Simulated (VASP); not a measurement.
Consider the following.

```
GeSi63
1.0
   10.93707     0.00000     0.00000
    0.00000    10.93707     0.00000
    0.00000     0.00000    10.93707
Si Ge
63 1
Direct
  0.50000   0.00000   0.00000
  0.62500   0.12500   0.12500
  0.75000   0.25000   0.00000
  0.87500   0.37500   0.12500
  0.75000   0.00000   0.25000
  0.87500   0.12500   0.37500
  0.00000   0.00000   0.00000
  0.12500   0.12500   0.12500
  0.25000   0.25000   0.00000
  0.37500   0.37500   0.12500
  0.50000   0.50000   0.00000
  0.62500   0.62500   0.12500
  0.75000   0.75000   0.00000
  0.87500   0.87500   0.12500
  0.25000   0.00000   0.25000
  0.37500   0.12500   0.37500
  0.50000   0.25000   0.25000
  0.62543   0.37930   0.37866
  0.75000   0.50000   0.25000
  0.87500   0.62500   0.37500
  0.50000   0.00000   0.50000
  0.62500   0.12500   0.62500
  0.75000   0.25000   0.50000
  0.87500   0.37500   0.62500
  0.75000   0.00000   0.75000
  0.87500   0.12500   0.87500
  0.00000   0.50000   0.00000
  0.12500   0.62500   0.12500
  0.25000   0.75000   0.00000
  0.37500   0.87500   0.12500
  0.00000   0.25000   0.25000
  0.12500   0.37500   0.37500
  0.25000   0.50000   0.25000
  0.37597   0.62676   0.37537
  0.50000   0.75000   0.25000
  0.62500   0.87500   0.37500
  0.00000   0.00000   0.50000
  0.12500   0.12500   0.62500
  0.25000   0.25000   0.50000
  0.37612   0.37931   0.62652
  0.62281   0.62123   0.62660
  0.75000   0.75000   0.50000
  0.87500   0.87500   0.62500
  0.25000   0.00000   0.75000
  0.37500   0.12500   0.87500
  0.50000   0.25000   0.75000
  0.62500   0.37500   0.87500
  0.75000   0.50000   0.75000
  0.87500   0.62500   0.87500
  0.00000   0.75000   0.25000
  0.12500   0.87500   0.37500
  0.00000   0.50000   0.50000
  0.12500   0.62500   0.62500
  0.25000   0.75000   0.50000
  0.37500   0.87500   0.62500
  0.00000   0.25000   0.75000
  0.12500   0.37500   0.87500
  0.25000   0.50000   0.75000
  0.37500   0.62500   0.87500
  0.50000   0.75000   0.75000
  0.62500   0.87500   0.87500
  0.00000   0.75000   0.75000
  0.12500   0.87500   0.87500
  0.49951   0.49746   0.50355
```
Cell charge -1.

The numbers are results of PBE GGA, VASP's PBE PAW potentials (set 64) (plane waves; VASP 6.6.1), not measurements. Settings: PREC = Normal, LREAL = Auto, ISYM = 0, NELECT = 257.0, EDIFF = 1E-5, 400 eV cut-off, 1×1×1 Γ-centred mesh, Gaussian smearing of 0.050 eV, potentials Si Ge. Starting moments (MAGMOM): 64*0.0156. The cell's moment is fixed (NUPDOWN = 1).

The cell is charged, with a uniform compensating background. The supercell is sampled at Γ alone, which is coarse: total energies, pressure and levels can be off, energies of defects by several tenths of an eV.

Q: The ions are relaxed. What does this cell relax into?

A: 
```
GeSi63
1.0
   10.93707     0.00000     0.00000
    0.00000    10.93707     0.00000
    0.00000     0.00000    10.93707
Si Ge
63 1
Direct
  0.50001   0.00015   0.00020
  0.62537   0.12543   0.12560
  0.74999   0.24994   0.00026
  0.87460   0.37458   0.12553
  0.74996   0.00006   0.25016
  0.87471   0.12543   0.37459
  0.00000   0.99999   0.99998
  0.12558   0.12557   0.12554
  0.25016   0.25010   0.00007
  0.37461   0.37451   0.12581
  0.49998   0.49995   0.00013
  0.62552   0.62551   0.12559
  0.74997   0.74996   0.99992
  0.87445   0.87446   0.12555
  0.25019   0.00015   0.25018
  0.37463   0.12592   0.37458
  0.50042   0.24995   0.24993
  0.62786   0.37281   0.37288
  0.75051   0.50010   0.24969
  0.87442   0.62567   0.37462
  0.49999   0.00007   0.49997
  0.62545   0.12566   0.62547
  0.75053   0.24960   0.49999
  0.87459   0.37442   0.62558
  0.74990   0.99995   0.74991
  0.87447   0.12555   0.87443
  0.99989   0.49999   0.00030
  0.12535   0.62536   0.12546
  0.24998   0.75005   0.00025
  0.37458   0.87479   0.12545
  0.00006   0.25014   0.25010
  0.12577   0.37455   0.37454
  0.24970   0.50023   0.24966
  0.37221   0.62813   0.37227
  0.50004   0.75059   0.24952
  0.62561   0.87434   0.37468
  0.99983   0.99996   0.50006
  0.12530   0.12525   0.62538
  0.24958   0.24967   0.50033
  0.37152   0.37222   0.62884
  0.62785   0.62764   0.62866
  0.75024   0.75019   0.50042
  0.87450   0.87462   0.62538
  0.25010   0.00011   0.74996
  0.37460   0.12533   0.87478
  0.49992   0.24952   0.75066
  0.62558   0.37435   0.87469
  0.75080   0.49984   0.75093
  0.87484   0.62545   0.87481
  0.00011   0.75000   0.25013
  0.12536   0.87483   0.37461
  0.00002   0.49999   0.49996
  0.12546   0.62565   0.62543
  0.24949   0.75064   0.49993
  0.37453   0.87444   0.62553
  0.00020   0.25001   0.75001
  0.12516   0.37454   0.87502
  0.24899   0.50033   0.75111
  0.37446   0.62571   0.87473
  0.50004   0.75062   0.75077
  0.62544   0.87484   0.87482
  0.99987   0.75004   0.74991
  0.12557   0.87449   0.87443
  0.49942   0.50012   0.50101
```
Cell charge -1. The cell ends with 1.00 μB, on the first 30 sites 0.01 0.00 0.00 0.00 0.00 0.00 0.01 0.00 0.00 0.00 0.01 0.00 0.00 0.00 0.00 0.00 0.00 0.00 0.00 0.00 0.01 0.00 0.00 0.00 0.00 0.00 0.01 0.00 0.00 0.00 μB.

Q: How much energy does the relaxation gain?

A: The energy (σ→0) changes by -3.8 meV/atom, in 8 ionic steps.

The cell is a supercell with a defect, built from Si (diamond): Ge_Si, charge -1. Ge has as many valence electrons as Si, so the added electron sits in the conduction band, spread over the cell, and isn't bound in a deep level at Ge.
